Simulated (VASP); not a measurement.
OSZICAR of a VASP run on PbI2 (space group P6_3mc):

**OSZICAR**
```
       N       E                     dE             d eps       ncg     rms          rms(c)
DAV:   1     0.485645177212E+03    0.48565E+03   -0.16216E+04  3168   0.416E+02
DAV:   2     0.455074787115E+02   -0.44014E+03   -0.40273E+03  3360   0.137E+02
DAV:   3    -0.161712440388E+02   -0.61679E+02   -0.59602E+02  3720   0.612E+01
DAV:   4    -0.188666478399E+02   -0.26954E+01   -0.26873E+01  4032   0.135E+01
DAV:   5    -0.189977185553E+02   -0.13107E+00   -0.13105E+00  4736   0.301E+00    0.513E+00
DAV:   6    -0.186894638699E+02    0.30825E+00   -0.73547E-02  4944   0.177E+00    0.329E+00
DAV:   7    -0.186782897654E+02    0.11174E-01   -0.11876E-01  4840   0.849E-01    0.977E-01
DAV:   8    -0.186753436675E+02    0.29461E-02   -0.17769E-02  4688   0.590E-01    0.313E-01
DAV:   9    -0.186753329363E+02    0.10731E-04   -0.17765E-03  4272   0.114E-01    0.151E-01
DAV:  10    -0.186754229527E+02   -0.90016E-04   -0.25494E-04  4560   0.392E-02    0.341E-02
DAV:  11    -0.186754127214E+02    0.10231E-04   -0.36790E-05  4512   0.163E-02    0.261E-02
DAV:  12    -0.186754142761E+02   -0.15547E-05   -0.65015E-06  3912   0.637E-03    0.970E-03
DAV:  13    -0.186754145364E+02   -0.26027E-06   -0.71256E-07  4584   0.339E-03    0.271E-03
DAV:  14    -0.186754144298E+02    0.10654E-06   -0.22409E-07  3584   0.136E-03    0.134E-03
DAV:  15    -0.186754144053E+02    0.24532E-07   -0.15173E-08  2304   0.358E-04
   1 F= -.18675414E+02 E0= -.18675414E+02  d E =-.138283E-14
 imaginary and real dielectric function
```

Problem. Which electronic solver shows in the log?

Solution. It is blocked Davidson (ALGO = Normal, or the opening steps of other solvers). The INCAR had ALGO = Normal.

Problem. Can the final energy be trusted as converged?

Solution. The run converged. It stopped with EDIFF = 1E-7, NELM = 100 (PBEsol GGA, plane waves, VASP's PBE PAW potentials (set 64)). The dielectric response may not be converged in the k-mesh; for small gaps it tends to come out too large.

The structure comes from a computed database's PbI2 entry (P6_3mc); how it stands against other phases isn't given here. It was relaxed first, which changed the volume by -6 %.
